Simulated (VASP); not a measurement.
Input of a VASP 6.6.1 run:

File INCAR:

```
PREC     = Accurate       # precision mode
ENCUT    = 520            # plane-wave cutoff, eV
EDIFF    = 1E-6           # SCF threshold, eV
ISMEAR   = -1             # smearing method
SIGMA    = 0.1            # smearing width, eV
LREAL    = F              # projectors in reciprocal space
LASPH    = T              # aspherical terms in the spheres
NELM     = 100            # most SCF steps
ALGO     = Fast           # electronic algorithm
ISIF     = 2              # what is computed and relaxed
LWAVE    = F              # write WAVECAR
LCHARG   = T              # write CHGCAR
LELF     = T              # ELF
LVHAR    = T            
NBANDS   = 22             # bands
```

Contents of KPOINTS:

```
regular mesh
0
Gamma
  6 6 6
```

Contents of POSCAR:

```
CeBS2
1.0
    3.8209214700      0.0000000000      0.0000000000
   -1.9104602300      3.3090167600      0.0000000000
    0.0000000000     -2.2060074500      6.4976678700
Ce B S
1 1 2
Direct
    0.5000000000      0.0000000000      0.5000000000
    0.0000000000      0.0000000000      0.0000000000
    0.2414600000      0.4829200000      0.7243800000
    0.7585400000      0.5170800000      0.2756200000
```

Potentials or basis: VASP PAW LDA potentials, release 64 (Ce, B, S).

Run with:

```console
$ cat potpaw_LDA.64/Ce/POTCAR potpaw_LDA.64/B/POTCAR potpaw_LDA.64/S/POTCAR > POTCAR
$ mpirun -np 1 vasp_std > vasp.out
```

(1) Predict the pressure.

(2) What does it give for the band gap on the k mesh?

(3) Estimate the largest force.

## Answers

(1) 5.2 GPa.

(2) none (metal or under the smearing width).

(3) 1.629 eV/Å.

Caveat: the run has no spin polarisation; without U or exact exchange the f levels are misplaced, which can close gaps and shift moments and volumes; forces of over 1 eV/Å show positions far from the minimum, so gaps and moduli don't describe the material at rest.

Cost: the LDA single point behind this (4 atoms in its input) took 2.5 min of wall time on one MPI rank of Intel Xeon Platinum 8259CL (Skylake/Cascade Lake). The host was shared with other jobs.
